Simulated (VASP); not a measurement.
Level of theory: PBE GGA with D4 dispersion, VASP's PBE PAW potentials (set 64) (plane waves; VASP).

VASP ran on this input.

### INCAR
```
SYSTEM=IrO2
PREC=Accurate; ENCUT=520; LREAL=.FALSE.
LASPH=.TRUE.
EDIFF=1E-7; NELM=100; ALGO=Normal
LMAXMIX=6
ISMEAR=1; SIGMA=0.1
GGA=PE; IVDW=13
IBRION=2; NSW=30; ISIF=4
EDIFFG=-0.01
LWAVE=.FALSE.; LCHARG=.FALSE.
```

### POSCAR
```
IrO2
1
    4.4657950075     0.0000000000     0.0000000000
    0.0000000000     4.4657950075     0.0000000000
    0.0000000000     0.0000000000     3.1475238819
Ir O
2 4
Direct
  1.0000000000   1.0000000000   1.0000000000
  0.5000000000   0.5000000000   0.5000000000
  0.3084731659   0.3084731659   1.0000000000
  0.8084731659   0.1915268341   0.5000000000
  0.1915268341   0.8084731659   0.5000000000
  0.6915268341   0.6915268341   0.0000000000
```

File KPOINTS:
```
K-points
0
gamma
  7 7 10
```

POTCAR, in this order: Ir O (PBE.64 set). Program: vasp_std.

Unless said otherwise, spin-orbit coupling is left out, though it shifts the bands of the heavy elements here.

Question: Estimate the energy per atom (σ→0), dispersion energy, band gap (on the k-mesh).

Answer: 
| Quantity | Value |
|---|---|
| energy per atom (σ→0) | -7341 meV/atom |
| dispersion energy | -1.908 eV |
| band gap (on the k-mesh) | none (metal, semimetal or under 0.01 eV) |

OSZICAR:
```
...
       N       E                     dE             d eps       ncg     rms          rms(c)
DAV:   1    -0.421376207760E+02   -0.77358E-03   -0.33804E-01  3002   0.453E+00    0.227E-01
DAV:   2    -0.421377853352E+02   -0.16456E-03   -0.69697E-03  3974   0.753E-01    0.148E-01
DAV:   3    -0.421376593655E+02    0.12597E-03   -0.17110E-04  3908   0.101E-01    0.793E-02
DAV:   4    -0.421376282258E+02    0.31140E-04   -0.55099E-05  3881   0.569E-02    0.166E-02
DAV:   5    -0.421376284299E+02   -0.20413E-06   -0.40757E-06  3789   0.182E-02    0.482E-03
DAV:   6    -0.421376284741E+02   -0.44236E-07   -0.12702E-07  1845   0.333E-03
   4 F= -.44045799E+02 E0= -.44045835E+02  d E =-.684483E-03
```

The compound is IrO2 in the rutile structure. This cell is one point of a volume scan, at 0.97 of the reference volume. Symmetry was kept, so distortions that lower it aren't found.
